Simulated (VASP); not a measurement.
OSZICAR of a VASP run on MgI$_{2}$ (1T layered):

OSZICAR:
```
...
RMM:  11    -0.806013173217E+02   -0.76600E-06   -0.10324E-03   790   0.115E-02
RMM:  12    -0.806013155094E+02    0.18122E-05   -0.12098E-03   744   0.115E-02
 Linear response G [H, r] |phi>, progress :
  Direction:   3
       N       E                     dE             d eps       ncg     rms
RMM:   1    -0.890978784958E+02   -0.89098E+02    0.90791E+01  1256   0.701E+01
RMM:   2    -0.727717297074E+02    0.16326E+02   -0.77922E+00  1011   0.171E+01
RMM:   3    -0.728454960562E+02   -0.73766E-01   -0.21164E-01  1008   0.329E+00
RMM:   4    -0.728476671725E+02   -0.21711E-02   -0.69576E-03  1031   0.565E-01
RMM:   5    -0.728477487384E+02   -0.81566E-04   -0.46521E-04  1062   0.133E-01
RMM:   6    -0.728477500652E+02   -0.13268E-05   -0.11371E-04  1054   0.353E-02
RMM:   7    -0.728477506201E+02   -0.55498E-06   -0.10602E-04  1073   0.151E-02
RMM:   8    -0.728477504976E+02    0.12250E-06   -0.12970E-04  1052   0.103E-02
RMM:   9    -0.728477511472E+02   -0.64957E-06   -0.76377E-05  1060   0.922E-03
RMM:  10    -0.728477497131E+02    0.14341E-05   -0.28381E-04   940   0.893E-03
RMM:  11    -0.728477505356E+02   -0.82253E-06    0.13950E-04   755   0.888E-03
RMM:  12    -0.728477504710E+02    0.64671E-07   -0.36614E-05   708   0.887E-03
 Linear response to external field (no local field effect), progress :
  Direction:   1
       N       E                     dE             d eps       ncg     rms          rms(c)
RMM:   1    -0.920894769972E+00   -0.92089E+00   -0.25515E+00  1131   0.398E+00
RMM:   2    -0.936621772355E+00   -0.15727E-01   -0.18673E-02  1029   0.767E-01
RMM:   3    -0.936882456206E+00   -0.26068E-03   -0.42289E-04  1015   0.132E-01
RMM:   4    -0.936890065619E+00   -0.76094E-05   -0.18879E-05  1055   0.230E-02
RMM:   5    -0.936890300962E+00   -0.23534E-06   -0.20218E-06  1067   0.602E-03
RMM:   6    -0.936890320850E+00   -0.19888E-07   -0.12676E-06  1061   0.190E-03
RMM:   7    -0.936890319293E+00    0.15573E-08   -0.11897E-06   965   0.120E-03
RMM:   8    -0.936890319837E+00   -0.54402E-09   -0.11638E-06   683   0.102E-03
RMM:   9    -0.936890319851E+00   -0.14094E-10   -0.10457E-06   617   0.101E-03
RMM:  10    -0.936890313900E+00    0.59508E-08   -0.10307E-06   571   0.101E-03
RMM:  11    -0.936890313215E+00    0.68475E-09    0.39673E-07   541   0.101E-03
 Linear response to external field (no local field effect), progress :
  Direction:   2
       N       E                     dE             d eps       ncg     rms          rms(c)
RMM:   1    -0.136557015173E+01   -0.13656E+01   -0.42756E+00  1073   0.440E+00
RMM:   2    -0.138412249317E+01   -0.18552E-01   -0.27595E-02  1024   0.857E-01
RMM:   3    -0.138446672798E+01   -0.34423E-03   -0.61925E-04  1023   0.152E-01
RMM:   4    -0.138447743693E+01   -0.10709E-04   -0.29366E-05  1070   0.271E-02
RMM:   5    -0.138447777889E+01   -0.34195E-06   -0.39841E-06  1074   0.725E-03
RMM:   6    -0.138447780806E+01   -0.29175E-07   -0.28892E-06  1059   0.221E-03
RMM:   7    -0.138447780796E+01    0.10137E-09   -0.28259E-06   962   0.140E-03
RMM:   8    -0.138447780846E+01   -0.49940E-09   -0.26950E-06   694   0.119E-03
RMM:   9    -0.138447780824E+01    0.21484E-09   -0.11204E-06   627   0.118E-03
RMM:  10    -0.138447780570E+01    0.25486E-08    0.12852E-05   585   0.118E-03
RMM:  11    -0.138447779563E+01    0.10069E-07   -0.12902E-06   553   0.118E-03
 Linear response to external field (no local field effect), progress :
  Direction:   3
       N       E                     dE             d eps       ncg     rms          rms(c)
RMM:   1    -0.107933010875E+01   -0.10793E+01   -0.30751E+00  1132   0.400E+00
RMM:   2    -0.109509435894E+01   -0.15764E-01   -0.22051E-02  1007   0.790E-01
RMM:   3    -0.109532693432E+01   -0.23258E-03   -0.43006E-04   995   0.134E-01
RMM:   4    -0.109533327221E+01   -0.63379E-05   -0.18952E-05  1029   0.229E-02
RMM:   5    -0.109533345855E+01   -0.18634E-06   -0.17702E-06  1045   0.616E-03
RMM:   6    -0.109533347488E+01   -0.16330E-07   -0.10374E-06  1038   0.184E-03
RMM:   7    -0.109533347570E+01   -0.82080E-09   -0.99786E-07   916   0.113E-03
RMM:   8    -0.109533347587E+01   -0.16568E-09   -0.10085E-06   654   0.951E-04
RMM:   9    -0.109533347566E+01    0.21382E-09   -0.13193E-06   594   0.941E-04
RMM:  10    -0.109533347341E+01    0.22455E-08   -0.59349E-06   549   0.941E-04
RMM:  11    -0.109533347670E+01   -0.32908E-08   -0.74825E-06   487   0.942E-04
 Linear response to external field, progress :
  Direction:   1
       N       E                     dE             d eps       ncg     rms          rms(c)
RMM:   1    -0.114317129651E+01   -0.11432E+01   -0.34129E+00  2142   0.415E+00
RMM:   2    -0.116036901224E+01   -0.17198E-01   -0.22856E-02  1974   0.795E-01    0.223E+00
RMM:   3    -0.106094589278E+01    0.99423E-01   -0.12640E-01  1863   0.168E+00    0.108E+00
RMM:   4    -0.108162951988E+01   -0.20684E-01   -0.11611E-01  1929   0.159E+00    0.216E-01
RMM:   5    -0.110099454587E+01   -0.19365E-01   -0.23383E-03  2041   0.312E-01    0.450E-02
RMM:   6    -0.110146534371E+01   -0.47080E-03   -0.19722E-04  2123   0.767E-02    0.266E-02
RMM:   7    -0.110151164550E+01   -0.46302E-04   -0.96610E-06  2145   0.172E-02    0.276E-02
RMM:   8    -0.110193024294E+01   -0.41860E-03    0.13113E-05  2012   0.187E-02    0.319E-02
RMM:   9    -0.110178995049E+01    0.14029E-03    0.73411E-06  2013   0.134E-02    0.110E-02
RMM:  10    -0.110179432693E+01   -0.43764E-05    0.88998E-06  2177   0.300E-03    0.340E-03
RMM:  11    -0.110180490983E+01   -0.10583E-04   -0.75193E-07  2144   0.198E-03    0.527E-04
RMM:  12    -0.110180857725E+01   -0.36674E-05   -0.35979E-06  2234   0.121E-03    0.157E-03
RMM:  13    -0.110180817752E+01    0.39972E-06   -0.11702E-06  2262   0.933E-04    0.724E-05
RMM:  14    -0.110180819133E+01   -0.13806E-07   -0.27970E-06  1695   0.858E-04    0.865E-05
RMM:  15    -0.110180803321E+01    0.15812E-06   -0.28731E-06  1590   0.857E-04    0.411E-05
RMM:  16    -0.110180796992E+01    0.63285E-07   -0.30017E-06  1543   0.856E-04    0.176E-06
 Linear response to external field, progress :
  Direction:   2
       N       E                     dE             d eps       ncg     rms          rms(c)
RMM:   1    -0.114479472193E+01   -0.11448E+01   -0.34292E+00  2181   0.410E+00
RMM:   2    -0.116036190561E+01   -0.15567E-01   -0.23508E-02  1987   0.804E-01    0.223E+00
RMM:   3    -0.106096216356E+01    0.99400E-01   -0.12627E-01  1891   0.168E+00    0.108E+00
RMM:   4    -0.108189530497E+01   -0.20933E-01   -0.11909E-01  1930   0.159E+00    0.219E-01
RMM:   5    -0.110079835499E+01   -0.18903E-01   -0.25948E-03  2068   0.314E-01    0.511E-02
RMM:   6    -0.110141186448E+01   -0.61351E-03   -0.21070E-04  2124   0.751E-02    0.354E-02
RMM:   7    -0.110143921342E+01   -0.27349E-04   -0.20066E-05  2161   0.174E-02    0.364E-02
RMM:   8    -0.110189292892E+01   -0.45372E-03   -0.32979E-05  2031   0.236E-02    0.366E-02
RMM:   9    -0.110178921915E+01    0.10371E-03   -0.19996E-05  2000   0.180E-02    0.173E-02
RMM:  10    -0.110178918245E+01    0.36695E-07   -0.12561E-07  2172   0.384E-03    0.151E-02
RMM:  11    -0.110178940892E+01   -0.22647E-06    0.16511E-06  2185   0.149E-03    0.146E-02
RMM:  12    -0.110178737147E+01    0.20374E-05   -0.46965E-06  2240   0.106E-03    0.148E-02
 Linear response to external field, progress :
  Direction:   3
       N       E                     dE             d eps       ncg     rms          rms(c)
RMM:   1    -0.107933010875E+01   -0.10793E+01   -0.30751E+00  1132   0.400E+00
RMM:   2    -0.109509319576E+01   -0.15763E-01   -0.22040E-02  1007   0.790E-01    0.273E+00
RMM:   3    -0.939513256095E+00    0.15558E+00   -0.16960E-01   951   0.193E+00    0.130E+00
RMM:   4    -0.945015801642E+00   -0.55025E-02   -0.16772E-01   967   0.163E+00    0.467E-01
RMM:   5    -0.964221989669E+00   -0.19206E-01   -0.93987E-03  1018   0.481E-01    0.133E-01
RMM:   6    -0.962109515528E+00    0.21125E-02   -0.28130E-04  1028   0.101E-01    0.362E-02
RMM:   7    -0.962067872126E+00    0.41643E-04    0.62940E-05  1058   0.433E-02    0.818E-03
RMM:   8    -0.962260037646E+00   -0.19217E-03    0.66524E-05  1066   0.145E-02    0.424E-03
RMM:   9    -0.962095336586E+00    0.16470E-03    0.38643E-05  1064   0.530E-03    0.834E-04
RMM:  10    -0.962089655161E+00    0.56814E-05    0.32558E-05  1078   0.170E-03    0.378E-04
RMM:  11    -0.962078708976E+00    0.10946E-04    0.12169E-05  1079   0.112E-03    0.555E-05
RMM:  12    -0.962079021794E+00   -0.31282E-06    0.67747E-06   943   0.848E-04    0.424E-05
RMM:  13    -0.962079040057E+00   -0.18263E-07    0.58667E-06   595   0.781E-04    0.152E-05
RMM:  14    -0.962078916524E+00    0.12353E-06    0.77013E-06   490   0.777E-04    0.331E-06
```

Which electronic solver shows in the log?

It is RMM-DIIS, here as the solver of the linear-response steps (LEPSILON = .TRUE.). These lines don't tell the ground state's solver: the INCAR had ALGO = Normal, which starts from blocked Davidson (DAV lines).

Can the ground state's final energy be trusted as converged?

Yes, but the lines shown can't tell it: their energies belong to the linear response. The ground state reached self-consistency before them, with EDIFF = 1E-8, NELM = 100 (LDA (Ceperley-Alder, Perdew-Zunger), plane waves, VASP's LDA PAW potentials (set 64)).

The compound is MgI2 in the 1T layered structure. It was relaxed first, which changed the volume by -6 %.
